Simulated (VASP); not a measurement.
OSZICAR of a VASP run on CdI$_{2}$ (1T layered):

**OSZICAR**
```
       N       E                     dE             d eps       ncg     rms          rms(c)
DAV:   1     0.145078420478E+03    0.14508E+03   -0.10201E+04   586   0.106E+03
DAV:   2     0.452984475661E+00   -0.14463E+03   -0.14172E+03   722   0.265E+02
DAV:   3    -0.735927993533E+01   -0.78123E+01   -0.78002E+01   665   0.619E+01
DAV:   4    -0.747963512438E+01   -0.12036E+00   -0.12035E+00   910   0.725E+00
DAV:   5    -0.747996819170E+01   -0.33307E-03   -0.33306E-03   718   0.386E-01    0.769E+00
DAV:   6    -0.720027033130E+01    0.27970E+00   -0.63820E-01   599   0.928E+00    0.609E+00
DAV:   7    -0.717167298996E+01    0.28597E-01   -0.22916E-01   685   0.334E+00    0.186E+00
DAV:   8    -0.716848746764E+01    0.31855E-02   -0.36895E-02   610   0.232E+00    0.449E-01
DAV:   9    -0.716822853605E+01    0.25893E-03   -0.25231E-03   684   0.581E-01    0.150E-01
DAV:  10    -0.716820902003E+01    0.19516E-04   -0.22202E-04   685   0.114E-01    0.376E-02
DAV:  11    -0.716821005480E+01   -0.10348E-05   -0.11737E-05   662   0.315E-02    0.139E-02
DAV:  12    -0.716821022267E+01   -0.16787E-06   -0.10619E-06   451   0.115E-02
   1 F= -.71682102E+01 E0= -.71682102E+01  d E =-.716821E+01
       N       E                     dE             d eps       ncg     rms          rms(c)
DAV:   1    -0.718590039752E+01   -0.17690E-01   -0.37936E-01   588   0.629E+00    0.901E-01
DAV:   2    -0.717156535802E+01    0.14335E-01   -0.37918E-02   585   0.248E+00    0.304E-01
DAV:   3    -0.716967780403E+01    0.18876E-02   -0.48332E-03   631   0.578E-01    0.255E-01
DAV:   4    -0.716935767265E+01    0.32013E-03   -0.53981E-04   625   0.142E-01    0.690E-02
DAV:   5    -0.716933100547E+01    0.26667E-04   -0.14980E-04   632   0.148E-01    0.451E-02
DAV:   6    -0.716933048266E+01    0.52281E-06   -0.18556E-05   670   0.488E-02    0.655E-03
DAV:   7    -0.716933000735E+01    0.47532E-06   -0.18623E-06   458   0.135E-02
   2 F= -.71693300E+01 E0= -.71693300E+01  d E =-.111978E-02
       N       E                     dE             d eps       ncg     rms          rms(c)
DAV:   1    -0.717003956700E+01   -0.70908E-03   -0.15921E-02   589   0.129E+00    0.187E-01
DAV:   2    -0.716943997010E+01    0.59960E-03   -0.15752E-03   586   0.506E-01    0.638E-02
DAV:   3    -0.716936066654E+01    0.79304E-04   -0.19798E-04   628   0.118E-01    0.537E-02
DAV:   4    -0.716934649495E+01    0.14172E-04   -0.23254E-05   624   0.285E-02    0.146E-02
DAV:   5    -0.716934531934E+01    0.11756E-05   -0.65690E-06   583   0.306E-02    0.876E-03
DAV:   6    -0.716934528793E+01    0.31407E-07   -0.77822E-07   294   0.105E-02
   3 F= -.71693453E+01 E0= -.71693453E+01  d E =-.113507E-02
       N       E                     dE             d eps       ncg     rms          rms(c)
DAV:   1    -0.717137386013E+01   -0.20285E-02   -0.96770E-02   579   0.234E+00    0.288E-01
DAV:   2    -0.717049529351E+01    0.87857E-03   -0.55027E-03   687   0.767E-01    0.810E-02
DAV:   3    -0.717033816979E+01    0.15712E-03   -0.37612E-04   711   0.162E-01    0.607E-02
DAV:   4    -0.717030466442E+01    0.33505E-04   -0.49771E-05   630   0.439E-02    0.226E-02
DAV:   5    -0.717030161052E+01    0.30539E-05   -0.87680E-06   716   0.283E-02    0.118E-02
DAV:   6    -0.717030165346E+01   -0.42946E-07   -0.96056E-07   325   0.945E-03
   4 F= -.71703017E+01 E0= -.71703017E+01  d E =-.956366E-03
       N       E                     dE             d eps       ncg     rms          rms(c)
DAV:   1    -0.717571257608E+01   -0.54110E-02   -0.41438E-01   579   0.484E+00    0.593E-01
DAV:   2    -0.717193045679E+01    0.37821E-02   -0.23611E-02   679   0.159E+00    0.166E-01
DAV:   3    -0.717125921735E+01    0.67124E-03   -0.16204E-03   710   0.337E-01    0.125E-01
DAV:   4    -0.717111815228E+01    0.14107E-03   -0.21181E-04   629   0.910E-02    0.464E-02
DAV:   5    -0.717110557144E+01    0.12581E-04   -0.36124E-05   731   0.581E-02    0.246E-02
DAV:   6    -0.717110579406E+01   -0.22262E-06   -0.44720E-06   622   0.194E-02
   5 F= -.71711058E+01 E0= -.71711058E+01  d E =-.176051E-02
       N       E                     dE             d eps       ncg     rms          rms(c)
DAV:   1    -0.717288340402E+01   -0.17778E-02   -0.98235E-02   578   0.230E+00    0.246E-01
DAV:   2    -0.717194690257E+01    0.93650E-03   -0.30922E-03   611   0.517E-01    0.125E-01
DAV:   3    -0.717161843052E+01    0.32847E-03   -0.37769E-04   646   0.151E-01    0.719E-02
DAV:   4    -0.717153698761E+01    0.81443E-04   -0.12510E-04   623   0.880E-02    0.201E-02
DAV:   5    -0.717153506660E+01    0.19210E-05   -0.12310E-05   693   0.306E-02    0.116E-02
DAV:   6    -0.717153507133E+01   -0.47357E-08   -0.47812E-07   310   0.667E-03
   6 F= -.71715351E+01 E0= -.71715351E+01  d E =-.429277E-03
       N       E                     dE             d eps       ncg     rms          rms(c)
DAV:   1    -0.717237310171E+01   -0.83804E-03   -0.53445E-02   578   0.170E+00    0.181E-01
DAV:   2    -0.717186546173E+01    0.50764E-03   -0.16711E-03   614   0.381E-01    0.914E-02
DAV:   3    -0.717168655167E+01    0.17891E-03   -0.20530E-04   646   0.111E-01    0.525E-02
DAV:   4    -0.717164254973E+01    0.44002E-04   -0.67794E-05   632   0.650E-02    0.149E-02
DAV:   5    -0.717164153746E+01    0.10123E-05   -0.66593E-06   648   0.225E-02    0.845E-03
DAV:   6    -0.717164154188E+01   -0.44206E-08   -0.25851E-07   300   0.488E-03
   7 F= -.71716415E+01 E0= -.71716415E+01  d E =-.535748E-03
       N       E                     dE             d eps       ncg     rms          rms(c)
DAV:   1    -0.717332354581E+01   -0.16820E-02   -0.58305E-02   582   0.201E+00    0.261E-01
DAV:   2    -0.717220208107E+01    0.11215E-02   -0.30034E-03   598   0.678E-01    0.103E-01
DAV:   3    -0.717196746751E+01    0.23461E-03   -0.37219E-04   694   0.159E-01    0.767E-02
DAV:   4    -0.717190027122E+01    0.67196E-04   -0.11491E-04   618   0.806E-02    0.173E-02
DAV:   5    -0.717189881427E+01    0.14569E-05   -0.88482E-06   662   0.309E-02    0.146E-02
DAV:   6    -0.717189863990E+01    0.17438E-06   -0.12308E-06   305   0.850E-03
   8 F= -.71718986E+01 E0= -.71718986E+01  d E =-.257098E-03
       N       E                     dE             d eps       ncg     rms          rms(c)
DAV:   1    -0.717489674602E+01   -0.29979E-02   -0.11742E-01   582   0.285E+00    0.371E-01
DAV:   2    -0.717263362551E+01    0.22631E-02   -0.60690E-03   598   0.964E-01    0.146E-01
DAV:   3    -0.717216100893E+01    0.47262E-03   -0.75549E-04   696   0.226E-01    0.108E-01
DAV:   4    -0.717202724474E+01    0.13376E-03   -0.22983E-04   616   0.114E-01    0.245E-02
DAV:   5    -0.717202431437E+01    0.29304E-05   -0.17678E-05   663   0.439E-02    0.207E-02
DAV:   6    -0.717202397853E+01    0.33584E-06   -0.26089E-06   435   0.121E-02
   9 F= -.71720240E+01 E0= -.71720240E+01  d E =-.382437E-03
```

**Question.** Which electronic solver shows in the log?

**Answer.** It is blocked Davidson (ALGO = Normal, or the opening steps of other solvers). The INCAR had ALGO = Normal.

**Question.** Can the final energy be trusted as converged?

**Answer.** The calculation finished and met its thresholds. It stopped with EDIFF = 1E-6, NELM = 100, NSW = 60 and EDIFFG = -0.02 after 9 ionic steps (LDA (Ceperley-Alder, Perdew-Zunger), plane waves, VASP's LDA PAW potentials (set 64)). Energy and stress use the plane-wave basis of the starting cell.

The compound is CdI2 in the 1T layered structure. This run relaxes it. Symmetry was kept, so distortions that lower it aren't found. The start is the result of an earlier pass.
